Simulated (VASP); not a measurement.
Given:

```
CELL_PARAMETERS angstrom
      4.83272     0.00000     0.00000
      0.00000     4.83272     0.00000
      0.00000     0.00000     3.24083
ATOMIC_POSITIONS crystal
  Sn 0.00000 0.00000 0.00000
  Sn 0.50000 0.50000 0.50000
  O  0.30659 0.30659 0.00000
  O  0.80659 0.19341 0.50000
  O  0.19341 0.80659 0.50000
  O  0.69341 0.69341 0.00000
```

All values below come from PBE GGA, VASP's PBE PAW potentials (set 64) (plane waves; VASP 6.6.1). Settings: 600 eV cut-off, 8×8×10 Γ-centred mesh, Gaussian smearing of 0.050 eV, potentials Sn_d O.

Unless said otherwise, spin-orbit coupling is left out, though it shifts the bands of the heavy elements here.

Each row applies one change to this cell, which was relaxed at other settings and keeps the small stress of the first row; at a fixed cut-off the stress holds a Pulay part, so it need not integrate to ΔE exactly. Stress is in GPa, positive when the cell is compressed; gaps are those on the k-mesh, and 0.00 means metallic.

| change | ΔE (meV/atom) | σxx | σyy | σzz | largest shear component, with its sign (GPa) | largest force (eV/Å) | gap (eV) |
|---|---|---|---|---|---|---|---|
| none | 0.0 | -0.16 | -0.16 | 0.00 | 0.00 | 0.007 | 0.64 |
| shear strain γ_yz = +0.5 % with the ions relaxed | 0.1 | -0.17 | -0.16 | -0.01 | -0.42 | 0.000 | 0.64 |
| shear strain γ_yz = -0.5 % with the ions relaxed | 0.1 | -0.17 | -0.16 | -0.01 | 0.42 | 0.000 | 0.64 |
| shear strain γ_yz = +1.0 % with the ions relaxed | 0.3 | -0.16 | -0.16 | -0.01 | -0.84 | 0.001 | 0.64 |
| shear strain γ_yz = -1.0 % with the ions relaxed | 0.3 | -0.16 | -0.16 | -0.01 | 0.84 | 0.001 | 0.64 |
| shear strain γ_yz = +1.5 % with the ions relaxed | 0.7 | -0.15 | -0.14 | -0.01 | -1.26 | 0.001 | 0.64 |
| shear strain γ_yz = -1.5 % with the ions relaxed | 0.7 | -0.15 | -0.14 | -0.01 | 1.26 | 0.001 | 0.64 |
| shear strain γ_yz = +2.0 % with the ions relaxed | 1.3 | -0.13 | -0.12 | 0.00 | -1.69 | 0.002 | 0.64 |
| shear strain γ_yz = -2.0 % with the ions relaxed | 1.3 | -0.13 | -0.12 | 0.00 | 1.69 | 0.002 | 0.64 |
| shear strain γ_yz = +2.5 % with the ions relaxed | ? | ? | ? | ? | ? | ? | ? |

Problem. Complete the blanks.

Solution. 
- shear strain γ_yz = +2.5 % with the ions relaxed, ΔE (meV/atom): 2.1
- shear strain γ_yz = +2.5 % with the ions relaxed, σxx: -0.12
- shear strain γ_yz = +2.5 % with the ions relaxed, σyy: -0.10
- shear strain γ_yz = +2.5 % with the ions relaxed, σzz: 0.00
- shear strain γ_yz = +2.5 % with the ions relaxed, largest shear component, with its sign (GPa): -2.10
- shear strain γ_yz = +2.5 % with the ions relaxed, largest force (eV/Å): 0.003
- shear strain γ_yz = +2.5 % with the ions relaxed, gap (eV): 0.63

Failed runs are left out, and for metals the shear rows, which the mesh's noise covers.

The compound is SnO2 in the rutile structure.
